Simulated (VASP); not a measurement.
Output of a VASP run:

File OUTCAR:
```
 ion  position               nearest neighbor table
   1  0.000  0.000  0.000-   2 2.87   2 2.99   2 2.99   2 3.05   2 3.05   2 3.06
   2  0.484  0.516  0.516-   1 2.87   1 2.99   1 2.99   1 3.05   1 3.05   1 3.06
  LATTYP: Found a face centered orthorhombic cell.
 ALAT       =     5.9300420000
 B/A-ratio  =     1.0063746597
 C/A-ratio  =     1.0275353868
 Subroutine PRICEL returns:
 Original cell was already a primitive cell.
 Subroutine GETGRP returns: Found  4 space group operations
The static configuration has the point symmetry C_2v.
The dynamic configuration has the point symmetry C_2v.
 Subroutine INISYM returns: Found  4 space group operations
 Subroutine IBZKPT returns following result:
 Found     64 irreducible k-points:

 Following reciprocal coordinates:
            Coordinates               Weight
  0.000000  0.000000  0.000000      1.000000
  0.142857  0.000000  0.000000      8.000000
  0.285714  0.000000  0.000000      8.000000
  0.428571  0.000000  0.000000      8.000000
  0.142857  0.142857  0.000000      2.000000
  0.285714  0.142857 -0.000000      8.000000
  0.428571  0.142857  0.000000      8.000000
 -0.428571  0.142857 -0.000000      8.000000
 -0.285714  0.142857  0.000000      8.000000
 -0.142857  0.142857 -0.000000      4.000000
  0.285714  0.285714  0.000000      2.000000
  0.428571  0.285714 -0.000000      8.000000
 -0.428571  0.285714  0.000000      8.000000
 -0.285714  0.285714 -0.000000      4.000000
  0.428571  0.428571  0.000000      2.000000
 -0.428571  0.428571  0.000000      4.000000
  0.142857  0.000000  0.142857      2.000000
  0.285714  0.000000  0.142857      8.000000
  0.428571  0.000000  0.142857      8.000000
 -0.428571  0.000000  0.142857      8.000000
 -0.285714 -0.000000  0.142857      8.000000
 -0.142857  0.000000  0.142857      4.000000
  0.000000  0.142857  0.142857      2.000000
  0.285714  0.142857  0.142857      4.000000
  0.428571  0.142857  0.142857      8.000000
 -0.428571  0.142857  0.142857      8.000000
 -0.285714  0.142857  0.142857      8.000000
 -0.142857  0.142857  0.142857      8.000000
  0.428571  0.285714  0.142857      4.000000
 -0.428571  0.285714  0.142857      8.000000
 -0.285714  0.285714  0.142857      8.000000
 -0.142857  0.285714  0.142857      4.000000
  0.285714  0.428571  0.142857      4.000000
 -0.428571  0.428571  0.142857      4.000000
 -0.285714  0.428571  0.142857      4.000000
  0.285714 -0.428571  0.142857      8.000000
  0.428571 -0.428571  0.142857      4.000000
  0.285714 -0.285714  0.142857      8.000000
  0.428571 -0.285714  0.142857      4.000000
  0.285714 -0.142857  0.142857      4.000000
   k-points           NKPTS =     64   k-points in BZ     NKDIM =     64   number of bands    NBANDS=     11
   number of dos      NEDOS =    301   number of ions     NIONS =      2
   total plane-waves  NPLWV =  21952
   dimension x,y,z NGX =    28 NGY =   28 NGZ =   28
   dimension x,y,z NGXF=    56 NGYF=   56 NGZF=   56
   ions per type =               1   1
   PREC   = accura    normal or accurate (medium, high low for compatibility)
   ISTART =      0    job   : 0-new  1-cont  2-samecut
   ICHARG =      2    charge: 1-file 2-atom 10-const
   ISPIN  =      1    spin polarized calculation?
   LNONCOLLINEAR =      F non collinear calculations
   LSORBIT =      F    spin-orbit coupling
   INIWAV =      1    electr: 0-lowe 1-rand  2-diag
   ENCUT  =  400.0 eV  29.40 Ry    5.42 a.u.   6.95  6.86  6.93*2*pi/ulx,y,z
   NELM   =    100;   NELMIN=  2; NELMDL= -5     # of ELM steps
   EDIFF  = 0.1E-05   stopping-criterion for ELM
   LREAL  =      F    real-space projection
   NLSPLINE    = F    spline interpolate recip. space projectors
   LMAXMIX     =    6 max onsite mixed and CHGCAR
   VOSKOWN=      0    Vosko Wilk Nusair interpolation
   EDIFFG = 0.1E-04   stopping-criterion for IOM
   NSW    =      0    number of steps for IOM
...
```

OSZICAR:
```
       N       E                     dE             d eps       ncg     rms          rms(c)
DAV:   1     0.171070191380E+02    0.17107E+02   -0.53184E+03  1464   0.946E+02
DAV:   2    -0.526426106660E+02   -0.69750E+02   -0.65943E+02  2154   0.273E+02
DAV:   3    -0.584828377651E+02   -0.58402E+01   -0.57613E+01  2312   0.617E+01
DAV:   4    -0.585905889478E+02   -0.10775E+00   -0.10756E+00  2344   0.702E+00
DAV:   5    -0.585920361116E+02   -0.14472E-02   -0.14467E-02  2173   0.777E-01    0.133E+01
DAV:   6    -0.568654119480E+02    0.17266E+01   -0.19814E+00  2259   0.149E+01    0.881E+00
DAV:   7    -0.568211719032E+02    0.44240E-01   -0.28876E-01  1711   0.651E+00    0.281E+00
DAV:   8    -0.572119723991E+02   -0.39080E+00   -0.46879E-01  2215   0.704E+00    0.130E+00
DAV:   9    -0.568661676475E+02    0.34580E+00   -0.27014E-01  2236   0.534E+00    0.759E-01
DAV:  10    -0.569542875800E+02   -0.88120E-01   -0.49910E-02  1567   0.263E+00    0.351E-01
DAV:  11    -0.569642865148E+02   -0.99989E-02   -0.49858E-03  1741   0.794E-01    0.456E-01
DAV:  12    -0.569770375287E+02   -0.12751E-01   -0.14444E-02  2352   0.103E+00    0.114E-01
DAV:  13    -0.569739028103E+02    0.31347E-02   -0.13461E-03  1881   0.443E-01    0.698E-02
DAV:  14    -0.569740232577E+02   -0.12045E-03   -0.94887E-05  2258   0.118E-01    0.502E-02
DAV:  15    -0.569736745242E+02    0.34873E-03   -0.29347E-04  1636   0.236E-01    0.233E-02
DAV:  16    -0.569737675890E+02   -0.93065E-04   -0.69700E-05  1624   0.116E-01    0.180E-02
DAV:  17    -0.569738073901E+02   -0.39801E-04   -0.11870E-05  1771   0.462E-02    0.137E-02
DAV:  18    -0.569737956583E+02    0.11732E-04   -0.27495E-06  1851   0.163E-02    0.729E-03
DAV:  19    -0.569737909595E+02    0.46987E-05   -0.67696E-06  1654   0.356E-02    0.334E-03
DAV:  20    -0.569737930841E+02   -0.21245E-05   -0.39297E-07  1173   0.103E-02    0.222E-03
DAV:  21    -0.569737895693E+02    0.35148E-05   -0.85717E-08  1052   0.685E-03    0.227E-03
DAV:  22    -0.569737881769E+02    0.13924E-05   -0.12677E-07  1028   0.487E-03    0.121E-03
DAV:  23    -0.569737884938E+02   -0.31687E-06   -0.46736E-08  1001   0.489E-03
   1 F= -.56973788E+02 E0= -.56973788E+02  d E =-.374254E-16
```

OUTCAR:
```
------------------------ aborting loop because EDIFF is reached ----------------------------------------
  FORCE on cell =-STRESS in cart. coord.  units (eV):
  Direction    XX          YY          ZZ          XY          YZ          ZX
  --------------------------------------------------------------------------------------
  Total       -1.0649200     -1.9714999     -1.4448632      0.0000000      0.0000000      0.0000000
  in kB      -31.6488372    -58.5918962    -42.9405420      0.0000000      0.0000000      0.0000000
  external PRESSURE =     -44.3937585 kB  Pullay stress =       0.0000000 kB
  volume of cell :       53.91
      direct lattice vectors                 reciprocal lattice vectors
     0.000000000  3.046664000  2.983922000    -0.168632870  0.164113929  0.167564702
     2.965021000  0.000000000  2.983922000     0.168632870 -0.164113929  0.167564702
     2.965021000  3.046664000  0.000000000     0.168632870  0.164113929 -0.167564702
 POSITION                                       TOTAL-FORCE (eV/Angst)
 -----------------------------------------------------------------------------------
      0.00000      0.00000      0.00000         0.227408      0.000000      0.000000
      3.06007      3.04666      2.98392        -0.227408      0.000000      0.000000
 -----------------------------------------------------------------------------------
    total drift:                                0.014862     -0.000033     -0.000020
  FREE ENERGIE OF THE ION-ELECTRON SYSTEM (eV)
  ---------------------------------------------------
  free  energy   TOTEN  =       -56.9737884938 eV

  energy  without entropy=      -56.9737884938  energy(sigma->0) =      -56.97378849
```
(Selected blocks of OUTCAR.)

File POSCAR:
```
EuS
1
    0.0000000000     3.0466640000     2.9839220000
    2.9650210000     0.0000000000     2.9839220000
    2.9650210000     3.0466640000     0.0000000000
Eu S
1 1
Direct
  0.0000000000   0.0000000000   0.0000000000
  0.4839720000   0.5160280000   0.5160280000
```

**Question.** Reconstruct the remaining input files.

**Answer.** One answer among several that fit: the input of the run itself, SCAN meta-GGA, plane waves, VASP's PBE PAW potentials (set 64).

**INCAR**
```
SYSTEM = EuS
PREC = Accurate
ENCUT = 400
EDIFF = 1E-6
NELM = 100
ALGO = Normal
LREAL = .FALSE.
LASPH = .TRUE.
ISMEAR = 0
SIGMA = 0.05
LMAXMIX = 6
LWAVE = .FALSE.
LCHARG = .FALSE.
ISIF = 2
METAGGA = SCAN
LMIXTAU = .TRUE.
```

KPOINTS:
```
Automatic mesh
0
Gamma
7 7 7
0 0 0
```

POTCAR, in this order: Eu_2 S (PBE.64 set). Program: vasp_std.

The 4f electrons are frozen in the core of the lanthanide potential, so 4f levels, which can set the real gap, and their magnetism are missing.

The compound is EuS in the rock salt structure. The cell was not relaxed at this level, atoms are displaced from their ideal sites. The run is one of a series of settings (GGA removed, LMIXTAU = .TRUE., METAGGA = SCAN against the base run), some of them coarse on purpose.
